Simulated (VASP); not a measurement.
# GaBrCl₂: constrained RPA: how the levels kept from screening move one pair's Coulomb integrals

GaBrCl₂, molecule in box, 4 atoms in the cell. PBE, constrained RPA for the effective Coulomb interaction; PAW potentials Cl_GW, Ga_d_GW, Br_GW (PBE set).

Room added around the molecule (Å): 8; Target states: HOMO and LUMO; Empty bands asked for: 387; Cutoff of the response function (eV): 80.

## Input

INCAR.step1:
```
SYSTEM = GaBrCl2
  ALGO = Normal
  EDIFF = 1E-7
  ENCUT = 420
  GGA = PE
  ISMEAR = -1
  LASPH = .True.
  LCHARG = .False.
  LWAVE = .True.
  NELM = 150
  PREC = Accurate
  SIGMA = 0.02
```

INCAR.step2, as INCAR.step1 but for:
```
- NELM = 150
+ LOPTICS = .True.
+ NBANDS = 404
+ NELM = 40
+ NELMIN = 12
```

INCAR.step3:
```
SYSTEM = GaBrCl2
  ALGO = CRPA
  ENCUT = 420
  ENCUTGW = 80
  GGA = PE
  ISMEAR = -1
  LASPH = .True.
  LCHARG = .False.
  LOCALIZED_BASIS = BLOCH
  LWAVE = .False.
  NBANDS = 404
  NTARGET_STATES = 17 18
  PREC = Accurate
  PRECFOCK = Fast
  SIGMA = 0.02
```

INCAR.step4, as INCAR.step3 but for:
```
+ NCRPA_BANDS = 17 18
```

INCAR.step5 to INCAR.step6 change the same tag again: NCRPA_BANDS = 16 17 18 19, 15 16 17 18 19 20.

KPOINTS:
```
k-points
0
Gamma
  1 1 1
```

POSCAR:
```
GaBrCl2
1.0
   10.1600000000      0.0000000000      0.0000000000
    0.0000000000     11.7200000000      0.0000000000
    0.0000000000      0.0000000000     10.8000000000
Cl Ga Br
2 1 1
Direct
    0.6062992100      0.5419069900      0.6296342600
    0.4393700800      0.3413950500      0.4244398200
    0.4812795300      0.5114633100      0.4766249900
    0.3937007900      0.6586049500      0.3703657400
```

Commands (each step's output is kept before the next begins):
```
cat potpaw_PBE.64/Cl_GW/POTCAR potpaw_PBE.64/Ga_d_GW/POTCAR potpaw_PBE.64/Br_GW/POTCAR > POTCAR
cp INCAR.step1 INCAR
mpirun -np 4 vasp_std > vasp.out
cp INCAR.step2 INCAR
mpirun -np 4 vasp_std > vasp.out
cp INCAR.step3 INCAR
mpirun -np 4 vasp_std > vasp.out
rm WFULL*.tmp
cp INCAR.step4 INCAR
mpirun -np 4 vasp_std > vasp.out
rm WFULL*.tmp
cp INCAR.step5 INCAR
mpirun -np 4 vasp_std > vasp.out
rm WFULL*.tmp
cp INCAR.step6 INCAR
mpirun -np 4 vasp_std > vasp.out
```

## Result

- Smallest screened Coulomb mean in the table (eV): 5.99
- Largest (eV): 6.03

The same integrals with different levels kept from screening:

| Transitions left out of the screening | Number of target states | Screened Coulomb mean (eV) | Screened exchange between states (eV) | Bare exchange between states (eV) |
|---|---|---|---|---|
| nothing | 2 | 5.99 | 0.13 | 0.21 |
| HOMO and LUMO (bands 17 to 18) | 2 | 6.00 | 0.15 | 0.21 |
| HOMO-1 to LUMO+1 (bands 16 to 19) | 2 | 6.03 | 0.15 | 0.21 |
| HOMO-2 to LUMO+2 (bands 15 to 20) | 2 | 6.03 | 0.15 | 0.21 |

Target levels:

| Band | Energy (eV) | Occupation |
|---|---|---|
| 17 | -7.09 | 1.00 |
| 18 | -2.64 | 0.00 |

VASP 6.6.1 took 133 s on 4 cores (Intel Xeon 6975P-C (Granite Rapids)), a shared host.
